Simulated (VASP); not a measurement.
A run of VASP 6.6.1 is set up as follows.

Contents of POSCAR:

```
AsP
1.0
    3.4237194663      0.0000000000      0.0000000000
   -1.7118597331      2.9650280332      0.0000000000
    0.0000000000      0.0000000000     28.0000000000
P As
1 1
Direct
    0.3333333333      0.6666666667      0.5236412171
    0.6666666667      0.3333333333      0.4763587829
```

INCAR.step1

```
ALGO     = Fast           # electronic algorithm
DIPOL    = 0.5 0.5 0.500
EDIFF    = 1E-6           # SCF threshold, eV
ENCUT    = 520            # plane-wave cutoff, eV
GGA      = PE             # functional
IDIPOL   = 3            
ISIF     = 2              # what is computed and relaxed
ISMEAR   = 0              # smearing method
IVDW     = 12             # dispersion correction
LASPH    = T              # aspherical terms in the spheres
LCHARG   = T              # write CHGCAR
LDIPOL   = T            
LREAL    = F              # projectors in reciprocal space
LWAVE    = F              # write WAVECAR
NBANDS   = 12             # bands
NELM     = 100            # most SCF steps
PREC     = Accurate       # precision mode
SIGMA    = 0.02           # smearing width, eV
```

Contents of KPOINTS.step1:

```
k-points
0
Gamma
  9 9 1
```

File INCAR.step2:

```
ALGO     = Fast           # electronic algorithm
DIPOL    = 0.5 0.5 0.500
EDIFF    = 1E-6           # SCF threshold, eV
ENCUT    = 520            # plane-wave cutoff, eV
GGA      = PE             # functional
ICHARG   = 11             # starting density
IDIPOL   = 3            
ISIF     = 2              # what is computed and relaxed
ISMEAR   = -5             # smearing method
IVDW     = 12             # dispersion correction
LASPH    = T              # aspherical terms in the spheres
LCHARG   = F              # write CHGCAR
LDIPOL   = T            
LORBIT   = 11             # projections on sites
LREAL    = F              # projectors in reciprocal space
LWAVE    = F              # write WAVECAR
NEDOS    = 2001           # points of the DOS
NELM     = 100            # most SCF steps
PREC     = Accurate       # precision mode
SIGMA    = 0.02           # smearing width, eV
```

KPOINTS.step2

```
k-points
0
Gamma
  14 14 1
```

Potentials or basis: VASP PAW PBE potentials, release 64 (P, As).

Command:

```sh
$ cat potpaw_PBE.64/P/POTCAR potpaw_PBE.64/As/POTCAR > POTCAR
$ cp INCAR.step1 INCAR
$ cp KPOINTS.step1 KPOINTS
$ mpirun -np 1 vasp_std > vasp.out
$ cp INCAR.step2 INCAR
$ cp KPOINTS.step2 KPOINTS
$ mpirun -np 1 vasp_std > vasp.out
```

Task: What does it give for the dispersion energy per atom?

Result: -0.211 eV.

States per cell in windows of 0.5 eV (zero at the valence-band top; states under -8 eV left out):
| from (eV) | total | As2_p | P1_p | P1_s | As2_s | As2_d | P1_d |
| --- | --- | --- | --- | --- | --- | --- | --- |
| -8.0 | 0.24 | 0.01 | 0.01 | 0.07 | 0.06 | 0.00 | 0.00 |
| -7.5 | 0.28 | 0.01 | 0.01 | 0.08 | 0.08 | 0.00 | 0.00 |
| -7.0 | 0.65 | 0.02 | 0.01 | 0.18 | 0.17 | 0.00 | 0.00 |
| -6.5 | 0.00 | 0.00 | 0.00 | 0.00 | 0.00 | 0.00 | 0.00 |
| -6.0 | 0.00 | 0.00 | 0.00 | 0.00 | 0.00 | 0.00 | 0.00 |
| -5.5 | 0.00 | 0.00 | 0.00 | 0.00 | 0.00 | 0.00 | 0.00 |
| -5.0 | 0.08 | 0.02 | 0.01 | 0.00 | 0.00 | 0.00 | 0.00 |
| -4.5 | 0.24 | 0.05 | 0.04 | 0.00 | 0.00 | 0.00 | 0.00 |
| -4.0 | 1.12 | 0.22 | 0.19 | 0.04 | 0.03 | 0.01 | 0.00 |
| -3.5 | 0.38 | 0.07 | 0.07 | 0.01 | 0.01 | 0.00 | 0.00 |
| -3.0 | 0.64 | 0.13 | 0.13 | 0.01 | 0.01 | 0.01 | 0.00 |
| -2.5 | 0.64 | 0.15 | 0.14 | 0.01 | 0.01 | 0.01 | 0.00 |
| -2.0 | 0.44 | 0.10 | 0.10 | 0.01 | 0.01 | 0.01 | 0.00 |
| -1.5 | 0.91 | 0.19 | 0.19 | 0.03 | 0.03 | 0.01 | 0.00 |
| -1.0 | 0.67 | 0.15 | 0.15 | 0.02 | 0.02 | 0.00 | 0.00 |
| -0.5 | 0.87 | 0.18 | 0.19 | 0.01 | 0.01 | 0.00 | 0.00 |
| 0.0 | 0.00 | 0.00 | 0.00 | 0.00 | 0.00 | 0.00 | 0.00 |
| 0.5 | 0.00 | 0.00 | 0.00 | 0.00 | 0.00 | 0.00 | 0.00 |
| 1.0 | 0.00 | 0.00 | 0.00 | 0.00 | 0.00 | 0.00 | 0.00 |
| 1.5 | 0.13 | 0.02 | 0.02 | 0.00 | 0.01 | 0.00 | 0.00 |
| 2.0 | 0.68 | 0.10 | 0.10 | 0.02 | 0.02 | 0.02 | 0.00 |
| 2.5 | 0.93 | 0.14 | 0.17 | 0.02 | 0.03 | 0.02 | 0.00 |
| 3.0 | 0.40 | 0.06 | 0.07 | 0.01 | 0.02 | 0.01 | 0.00 |
| 3.5 | 0.88 | 0.18 | 0.13 | 0.02 | 0.01 | 0.02 | 0.00 |
| 4.0 | 0.81 | 0.17 | 0.14 | 0.02 | 0.01 | 0.02 | 0.00 |
| 4.5 | 1.55 | 0.33 | 0.29 | 0.03 | 0.02 | 0.03 | 0.00 |
| 5.0 | 0.80 | 0.13 | 0.12 | 0.02 | 0.02 | 0.02 | 0.00 |
| 5.5 | 0.31 | 0.01 | 0.01 | 0.00 | 0.00 | 0.00 | 0.00 |
| 6.0 | 0.35 | 0.01 | 0.01 | 0.00 | 0.00 | 0.01 | 0.00 |
| 6.5 | 0.66 | 0.02 | 0.02 | 0.00 | 0.00 | 0.03 | 0.00 |
| 7.0 | 0.31 | 0.01 | 0.01 | 0.00 | 0.00 | 0.02 | 0.00 |
| 7.5 | 0.11 | 0.00 | 0.00 | 0.00 | 0.00 | 0.01 | 0.00 |

Run time: the VASP run behind this (2 atoms in its input) took 63 s of wall time on one MPI rank of Intel Xeon 6975P-C (Granite Rapids). The host was shared, so the time is rough.
